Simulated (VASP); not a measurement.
Method: vdW-DF-cx, VASP's PBE PAW potentials (set 64) (plane waves; VASP 6.6.1).

VASP input:

INCAR:
```
AGGAC  =  0.0
EDIFFG  =  -0.01
NSW  =  60
GGA  =  CX
EDIFF  =  1E-6
SYSTEM  =  GaP
IBRION  =  2
SIGMA  =  0.05   ! width (eV)
ISMEAR  =  0
LCHARG  =  .FALSE.
ISIF  =  3
PREC  =  Accurate
LWAVE  =  .FALSE.
ALGO  =  Normal   ! blocked Davidson
LASPH  =  .TRUE.
ENCUT  =  520
NELM  =  100   ! most electronic steps
LMAXMIX  =  4
LREAL  =  .FALSE.   ! projection in real space or not
LUSE_VDW  =  .TRUE.
```

### KPOINTS
```
K-points
0
Gamma
 8 8 8
0 0 0
```

**POSCAR**
```
GaP
1
    0.0000000000     2.7250000000     2.7250000000
    2.7250000000     0.0000000000     2.7250000000
    2.7250000000     2.7250000000     0.0000000000
Ga P
1 1
Direct
  0.0000000000   0.0000000000   0.0000000000
  0.2500000000   0.2500000000   0.2500000000
```

POTCAR, in this order: Ga_d P (PBE.64 set). Program: vasp_std.

The resulting files:

File OSZICAR:
```
       N       E                     dE             d eps       ncg     rms          rms(c)
DAV:   1     0.847352957301E+02    0.84735E+02   -0.93580E+03   762   0.197E+03
DAV:   2     0.161076458057E+01   -0.83125E+02   -0.80133E+02   819   0.342E+02
DAV:   3    -0.477960612608E+01   -0.63904E+01   -0.63600E+01   914   0.767E+01
DAV:   4    -0.491057538740E+01   -0.13097E+00   -0.13086E+00   924   0.117E+01
DAV:   5    -0.491380159166E+01   -0.32262E-02   -0.32260E-02   962   0.151E+00    0.416E+00
DAV:   6    -0.469156811313E+01    0.22223E+00   -0.41202E-01  1151   0.127E+01    0.271E+00
DAV:   7    -0.466043024866E+01    0.31138E-01   -0.99121E-02   982   0.259E+00    0.104E+00
DAV:   8    -0.465947575713E+01    0.95449E-03   -0.12276E-02   882   0.160E+00    0.151E-01
DAV:   9    -0.465975233121E+01   -0.27657E-03   -0.11207E-03   971   0.553E-01    0.715E-02
DAV:  10    -0.465979290679E+01   -0.40576E-04   -0.81368E-05  1002   0.979E-02    0.355E-02
DAV:  11    -0.465983987971E+01   -0.46973E-04   -0.62724E-05   809   0.760E-02    0.381E-03
DAV:  12    -0.465983989184E+01   -0.12133E-07   -0.18617E-06   782   0.209E-02
   1 F= -.46598399E+01 E0= -.46598399E+01  d E =-.465984E+01
```

**OUTCAR**
```
------------------------ aborting loop because EDIFF is reached ----------------------------------------
  FORCE on cell =-STRESS in cart. coord.  units (eV):
  Direction    XX          YY          ZZ          XY          YZ          ZX
  --------------------------------------------------------------------------------------
  Total       -0.0092061     -0.0092061     -0.0092061      0.0000000      0.0000000      0.0000000
  in kB       -0.3644666     -0.3644666     -0.3644666      0.0000000      0.0000000      0.0000000
  external PRESSURE =      -0.3644666 kB  Pullay stress =       0.0000000 kB
  volume of cell :       40.47
      direct lattice vectors                 reciprocal lattice vectors
     0.000000000  2.725000000  2.725000000    -0.183486239  0.183486239  0.183486239
     2.725000000  0.000000000  2.725000000     0.183486239 -0.183486239  0.183486239
     2.725000000  2.725000000  0.000000000     0.183486239  0.183486239 -0.183486239
  FREE ENERGIE OF THE ION-ELECTRON SYSTEM (eV)
  ---------------------------------------------------
  free  energy   TOTEN  =        -4.6598398918 eV

  energy  without entropy=       -4.6598398918  energy(sigma->0) =       -4.65983989

 reached required accuracy - stopping structural energy minimisation
```
(Selected blocks of OUTCAR.)

The compound is GaP in the zinc blende structure. The cell was free to relax at this level, but the starting cell already met the EDIFFG threshold, so the run stopped after one step with the lattice unchanged.
